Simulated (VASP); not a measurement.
All values below come from PBE GGA, VASP's PBE PAW potentials (set 64) (plane waves; VASP 6.6.1).

A VASP calculation is set up with these files.

### INCAR
```
! general
SYSTEM   =  Sn
PREC     =  Accurate
ENCUT    =  350   ! plane-wave cut-off (eV)
LREAL    =  .False.
LASPH    =  .True.   ! aspherical one-centre terms

! electronic loop
EDIFF    =  1E-6   ! SCF stop (eV)
NELM     =  100   ! most electronic steps
ALGO     =  Normal   ! blocked Davidson
LMAXMIX  =  4   ! l cut-off of mixed one-centre charges

! smearing
ISMEAR   =  0   ! Gaussian
SIGMA    =  0.05   ! width (eV)

! functional
GGA      =  PE

! output
LWAVE    =  .False.
LCHARG   =  .True.
```

POSCAR:
```
Sn
1
    0.0000000000     3.3178100634     3.3178100634
    3.3178100634     0.0000000000     3.3178100634
    3.3178100634     3.3178100634     0.0000000000
Sn
2
Direct
  1.0000000000   1.0000000000   1.0000000000
  0.2500000000   0.2500000000   0.2500000000
```

### KPOINTS
```
Automatic mesh
0
Gamma
6 6 6
0 0 0
```

POTCAR, in this order: Sn_d (PBE.64 set). Program: vasp_std.

What VASP printed:

OSZICAR:
```
       N       E                     dE             d eps       ncg     rms          rms(c)
DAV:   1     0.188558455624E+03    0.18856E+03   -0.12486E+04   576   0.173E+03
DAV:   2     0.104801548133E+02   -0.17808E+03   -0.17558E+03   578   0.383E+02
DAV:   3    -0.715222107341E+01   -0.17632E+02   -0.17507E+02   644   0.137E+02
DAV:   4    -0.768261884808E+01   -0.53040E+00   -0.53013E+00   636   0.260E+01
DAV:   5    -0.770323774242E+01   -0.20619E-01   -0.20619E-01   786   0.466E+00    0.295E+00
DAV:   6    -0.767071748962E+01    0.32520E-01   -0.25542E-02   690   0.224E+00    0.174E+00
DAV:   7    -0.765491463967E+01    0.15803E-01   -0.45033E-02   622   0.239E+00    0.165E-01
DAV:   8    -0.765669337415E+01   -0.17787E-02   -0.50047E-03   610   0.904E-01    0.577E-02
DAV:   9    -0.765715643348E+01   -0.46306E-03   -0.66848E-04   650   0.161E-01    0.159E-02
DAV:  10    -0.765716998978E+01   -0.13556E-04   -0.35961E-05   648   0.568E-02    0.587E-03
DAV:  11    -0.765717505263E+01   -0.50628E-05   -0.93299E-06   472   0.180E-02    0.159E-03
DAV:  12    -0.765717521805E+01   -0.16542E-06   -0.26583E-07   394   0.590E-03
   1 F= -.76571752E+01 E0= -.76569140E+01  d E =-.522416E-03
```

### OUTCAR
```
------------------------ aborting loop because EDIFF is reached ----------------------------------------
  FORCE on cell =-STRESS in cart. coord.  units (eV):
  Direction    XX          YY          ZZ          XY          YZ          ZX
  --------------------------------------------------------------------------------------
  Total        0.0101725      0.0101725      0.0101725     -0.0000000     -0.0000000      0.0000000
  in kB        0.2231281      0.2231281      0.2231281     -0.0000000     -0.0000000      0.0000000
  external PRESSURE =       0.2231281 kB  Pullay stress =       0.0000000 kB
  volume of cell :       73.04
      direct lattice vectors                 reciprocal lattice vectors
     0.000000000  3.317810063  3.317810063    -0.150701815  0.150701815  0.150701815
     3.317810063  0.000000000  3.317810063     0.150701815 -0.150701815  0.150701815
     3.317810063  3.317810063  0.000000000     0.150701815  0.150701815 -0.150701815
 POSITION                                       TOTAL-FORCE (eV/Angst)
 -----------------------------------------------------------------------------------
      0.00000      0.00000      0.00000        -0.000000     -0.000000     -0.000000
      1.65891      1.65891      1.65891         0.000000      0.000000      0.000000
 -----------------------------------------------------------------------------------
    total drift:                                0.000000      0.000000      0.000000
  FREE ENERGIE OF THE ION-ELECTRON SYSTEM (eV)
  ---------------------------------------------------
  free  energy   TOTEN  =        -7.6571752181 eV

  energy  without entropy=       -7.6566528017  energy(sigma->0) =       -7.65691401
```
(Selected blocks of OUTCAR.)

The compound is Sn in the diamond structure, grey tin, stable below 13 °C. It was relaxed first, which changed the volume by +7 %.
